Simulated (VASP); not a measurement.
All values below come from PBE GGA with spin-orbit coupling, VASP's PBE PAW potentials (set 64) (plane waves; VASP).

The input files of a VASP run:

### INCAR
```
SYSTEM=Te
PREC=Accurate; ENCUT=300; LREAL=F
LASPH=T
EDIFF=1E-6; NELM=100; ALGO=Normal
LMAXMIX=4
ISMEAR=0; SIGMA=0.2
GGA=PE; GGA_COMPAT=F
MAGMOM=9*0.0; LSORBIT=T; LNONCOLLINEAR=T
ISIF=2
LWAVE=F; LCHARG=F; LORBIT=11
```

File KPOINTS:
```
kpoints
0
Gamma
 7 7 5
0 0 0
```

### POSCAR
```
Te
1
    4.5774230000     0.0000000000     0.0000000000
   -2.2887110000     3.9641650000     0.0000000000
    0.0000000000     0.0000000000     5.8693800000
Te
3
Direct
  0.2567000000   0.0000000000   0.3333330000
  0.0000000000   0.2567000000   0.6666670000
  0.7433000000   0.7433000000   0.0000000000
```

POTCAR, in this order: Te (PBE.64 set). Program: vasp_ncl.

What VASP printed:

File OSZICAR:
```
       N       E                     dE             d eps       ncg     rms          rms(c)
DAV:   1     0.629221540121E+02    0.62922E+02   -0.47146E+03  2392   0.710E+02
DAV:   2    -0.483741273262E+01   -0.67760E+02   -0.65576E+02  3140   0.139E+02
DAV:   3    -0.966656080739E+01   -0.48291E+01   -0.47908E+01  2944   0.405E+01
DAV:   4    -0.977360368156E+01   -0.10704E+00   -0.10696E+00  2898   0.718E+00
DAV:   5    -0.977500743594E+01   -0.14038E-02   -0.14037E-02  2822   0.848E-01    0.124E+01
DAV:   6    -0.975516498365E+01    0.19842E-01   -0.21459E-02  2500   0.998E-01    0.789E+00
DAV:   7    -0.975020645214E+01    0.49585E-02   -0.22270E-02  2552   0.102E+00    0.386E+00
DAV:   8    -0.975148763640E+01   -0.12812E-02   -0.49165E-03  2636   0.472E-01    0.330E-01
DAV:   9    -0.975108825914E+01    0.39938E-03   -0.11490E-03  2438   0.219E-01    0.759E-02
DAV:  10    -0.975115955484E+01   -0.71296E-04   -0.22085E-04  2680   0.907E-02    0.403E-02
DAV:  11    -0.975116936949E+01   -0.98146E-05   -0.83493E-06  2690   0.198E-02    0.170E-02
DAV:  12    -0.975117116655E+01   -0.17971E-05   -0.24430E-06  2380   0.108E-02    0.622E-03
DAV:  13    -0.975117141811E+01   -0.25155E-06   -0.90539E-07  1568   0.660E-03
   1 F= -.97511714E+01 E0= -.97507784E+01  d E =-.785951E-03  mag=     0.0000     0.0000    -0.0000
```

File OUTCAR:
```
------------------------ aborting loop because EDIFF is reached ----------------------------------------
  FORCE on cell =-STRESS in cart. coord.  units (eV):
  Direction    XX          YY          ZZ          XY          YZ          ZX
  --------------------------------------------------------------------------------------
  Total        0.8032092      0.8032094      1.5049099      0.0000001      0.0000000      0.0000000
  in kB       12.0829857     12.0829881     22.6389395      0.0000015      0.0000000      0.0000000
  external PRESSURE =      15.6016378 kB  Pullay stress =       0.0000000 kB
  volume of cell :      106.50
      direct lattice vectors                 reciprocal lattice vectors
     4.577423000  0.000000000  0.000000000     0.218463533  0.126129939  0.000000000
    -2.288711000  3.964165000  0.000000000     0.000000000  0.252259934  0.000000000
     0.000000000  0.000000000  5.869380000     0.000000000  0.000000000  0.170375747
 POSITION                                       TOTAL-FORCE (eV/Angst)
 -----------------------------------------------------------------------------------
      1.17502      0.00000      1.95646         0.363421      0.000000     -0.000000
     -0.58751      1.01760      3.91292        -0.181711      0.314732      0.000000
      1.70120      2.94656      0.00000        -0.181711     -0.314732      0.000000
 -----------------------------------------------------------------------------------
    total drift:                               -0.000087     -0.000151      0.000000
  FREE ENERGIE OF THE ION-ELECTRON SYSTEM (eV)
  ---------------------------------------------------
  free  energy   TOTEN  =        -9.7511714181 eV

  energy  without entropy=       -9.7503854669  energy(sigma->0) =       -9.75077844

 total charge

# of ion       s       p       d       tot
------------------------------------------
    1        1.430   1.832   0.041   3.303
    2        1.430   1.832   0.041   3.303
    3        1.430   1.832   0.041   3.303
--------------------------------------------------
tot          4.289   5.497   0.124   9.910

 magnetization (x)

# of ion       s       p       d       tot
------------------------------------------
    1       -0.000  -0.000   0.000  -0.000
    2        0.000   0.000  -0.000   0.000
    3        0.000   0.000  -0.000   0.000
--------------------------------------------------
tot         -0.000   0.000   0.000   0.000

 magnetization (y)

# of ion       s       p       d       tot
------------------------------------------
    1        0.000   0.000   0.000   0.000
    2       -0.000  -0.000   0.000  -0.000
    3        0.000   0.000  -0.000   0.000
--------------------------------------------------
tot          0.000   0.000   0.000   0.000

 magnetization (z)

# of ion       s       p       d       tot
------------------------------------------
    1        0.000   0.000   0.000   0.000
    2        0.000   0.000   0.000   0.000
    3        0.000   0.000   0.000   0.000
--------------------------------------------------
tot          0.000   0.000   0.000   0.000

 Ion:    1  E_soc:     -0.2320596

 Ion:    2  E_soc:     -0.2320596

 Ion:    3  E_soc:     -0.2320596
```
(Selected blocks of OUTCAR.)

The structure comes from a computed database's Te entry; how it stands against other phases isn't given here. The cell was not relaxed at this level. The run is one of a series of settings (GGA_COMPAT = .FALSE., LNONCOLLINEAR = .TRUE., LSORBIT = .TRUE., MAGMOM = 0.0 0.0 0.0 0.0 0.0 0.0 0.0 0.0 0.0, program vasp_ncl against the base run), some of them coarse on purpose.
